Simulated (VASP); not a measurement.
Calculation: revPBE GGA, VASP's PBE PAW potentials (set 64) (plane waves; VASP).

Input for VASP

**INCAR**
```
# general
SYSTEM  = IrO2
PREC    = Accurate
ENCUT   = 520
LREAL   = .False.   # projection in real space or not
LASPH   = .True.

# electronic loop
EDIFF   = 1E-7   # SCF stop (eV)
NELM    = 100   # most electronic steps
ALGO    = Normal
LMAXMIX = 6   # l cut-off of mixed one-centre charges

# smearing
ISMEAR  = 1
SIGMA   = 0.1   # width (eV)

# functional
GGA     = RE   # revPBE

# ions
IBRION  = 2   # conjugate gradients
NSW     = 30   # most ionic steps
ISIF    = 4
EDIFFG  = -0.01   # ionic stop

# output
LWAVE   = .False.
LCHARG  = .False.
```

POSCAR:
```
IrO2
1
    4.5664421586     0.0000000000     0.0000000000
    0.0000000000     4.5664421586     0.0000000000
    0.0000000000     0.0000000000     3.1980954699
Ir O
2 4
Direct
  0.0000000000   0.0000000000   0.0000000000
  0.5000000000   0.5000000000   0.5000000000
  0.3082328543   0.3082328543   0.0000000000
  0.8082328543   0.1917671457   0.5000000000
  0.1917671457   0.8082328543   0.5000000000
  0.6917671457   0.6917671457   0.0000000000
```

KPOINTS:
```
Automatic mesh
0
Gamma
7 7 10
0 0 0
```

POTCAR, in this order: Ir O (PBE.64 set). Program: vasp_std.

The run wrote:

**OSZICAR**
```
       N       E                     dE             d eps       ncg     rms          rms(c)
DAV:   1     0.477760232025E+03    0.47776E+03   -0.21545E+04  3000   0.166E+03
DAV:   2     0.132979463133E+02   -0.46446E+03   -0.45550E+03  3049   0.475E+02
DAV:   3    -0.451618932109E+02   -0.58460E+02   -0.56979E+02  4443   0.161E+02
DAV:   4    -0.475859453099E+02   -0.24241E+01   -0.23814E+01  3707   0.313E+01
DAV:   5    -0.476568585859E+02   -0.70913E-01   -0.70849E-01  4049   0.578E+00    0.456E+01
DAV:   6    -0.406447290331E+02    0.70121E+01   -0.53918E+01  4494   0.639E+01    0.222E+01
DAV:   7    -0.398257834327E+02    0.81895E+00   -0.70736E+00  4536   0.316E+01    0.140E+01
DAV:   8    -0.397391340540E+02    0.86649E-01   -0.72556E-01  4654   0.919E+00    0.117E+00
DAV:   9    -0.397359202046E+02    0.32138E-02   -0.31112E-02  3772   0.145E+00    0.536E-01
DAV:  10    -0.397337123578E+02    0.22078E-02   -0.81523E-03  4274   0.111E+00    0.150E-01
DAV:  11    -0.397337060949E+02    0.62628E-05   -0.18409E-03  3589   0.300E-01    0.678E-02
DAV:  12    -0.397337363896E+02   -0.30295E-04   -0.10670E-04  3920   0.119E-01    0.325E-02
DAV:  13    -0.397337394710E+02   -0.30813E-05   -0.26445E-05  3713   0.362E-02    0.539E-03
DAV:  14    -0.397337401142E+02   -0.64325E-06   -0.21243E-06  3660   0.107E-02    0.194E-03
DAV:  15    -0.397337399908E+02    0.12337E-06   -0.28940E-07  2806   0.445E-03    0.128E-03
DAV:  16    -0.397337400009E+02   -0.10019E-07   -0.44887E-08  2031   0.225E-03
   1 F= -.39733740E+02 E0= -.39733932E+02  d E =-.397337E+02
       N       E                     dE             d eps       ncg     rms          rms(c)
DAV:   1    -0.397338598269E+02   -0.11984E-03   -0.32326E-02  3042   0.140E+00    0.128E-01
DAV:   2    -0.397338141838E+02    0.45643E-04   -0.10751E-03  4047   0.298E-01    0.789E-02
DAV:   3    -0.397337526113E+02    0.61573E-04   -0.81753E-05  3936   0.796E-02    0.266E-02
DAV:   4    -0.397337496421E+02    0.29691E-05   -0.26176E-05  3994   0.406E-02    0.672E-03
DAV:   5    -0.397337495669E+02    0.75218E-07   -0.24214E-06  3553   0.144E-02    0.273E-03
DAV:   6    -0.397337495574E+02    0.94738E-08   -0.15788E-07  1976   0.336E-03
   2 F= -.39733750E+02 E0= -.39733975E+02  d E =-.955658E-05
       N       E                     dE             d eps       ncg     rms          rms(c)
DAV:   1    -0.397338146835E+02   -0.65117E-04   -0.71684E-03  3039   0.657E-01    0.605E-02
DAV:   2    -0.397338038019E+02    0.10882E-04   -0.23740E-04  4041   0.140E-01    0.373E-02
DAV:   3    -0.397337899638E+02    0.13838E-04   -0.18045E-05  3943   0.375E-02    0.125E-02
DAV:   4    -0.397337892372E+02    0.72659E-06   -0.57783E-06  3987   0.190E-02    0.311E-03
DAV:   5    -0.397337892698E+02   -0.32649E-07   -0.52292E-07  3022   0.670E-03
   3 F= -.39733789E+02 E0= -.39733999E+02  d E =-.492690E-04
```

OUTCAR:
```
------------------------ aborting loop because EDIFF is reached ----------------------------------------
  FORCE on cell =-STRESS in cart. coord.  units (eV):
  Direction    XX          YY          ZZ          XY          YZ          ZX
  --------------------------------------------------------------------------------------
  Total        0.0199882      0.0199882      0.0070173     -0.0000000      0.0000000      0.0000000
  in kB        0.4802159      0.4802159      0.1685898     -0.0000000      0.0000000      0.0000000
  external PRESSURE =       0.3763406 kB  Pullay stress =       0.0000000 kB
  volume of cell :       66.69
      direct lattice vectors                 reciprocal lattice vectors
     4.567487433  0.000000000  0.000000000     0.218938752  0.000000000  0.000000000
    -0.000000000  4.567487433  0.000000000    -0.000000000  0.218938752  0.000000000
     0.000000000  0.000000000  3.196631862     0.000000000  0.000000000  0.312829266
  FREE ENERGIE OF THE ION-ELECTRON SYSTEM (eV)
  ---------------------------------------------------
  free  energy   TOTEN  =       -39.7337892698 eV

  energy  without entropy=      -39.7344177968  energy(sigma->0) =      -39.73399878

 reached required accuracy - stopping structural energy minimisation
```
(Selected blocks of OUTCAR.)

CONTCAR:
```
IrO2
   1.00000000000000
     4.5674874329247315    0.0000000000000000    0.0000000000000000
    -0.0000000000000000    4.5674874329247315    0.0000000000000000
     0.0000000000000000    0.0000000000000000    3.1966318623388661
  Ir              O
     2     4
Direct
     0.0000000000000000    0.0000000000000000    0.0000000000000000
     0.5000000000000000    0.5000000000000000    0.5000000000000000
     0.3082938359228760    0.3082938359228760    0.0000000000000000
     0.8082938359228760    0.1917061640771240    0.5000000000000000
     0.1917061640771240    0.8082938359228760    0.5000000000000000
     0.6917061640771240    0.6917061640771240    0.0000000000000000
```

The compound is IrO2 in the rutile structure. This run relaxes it. Symmetry was kept, so distortions that lower it aren't found.
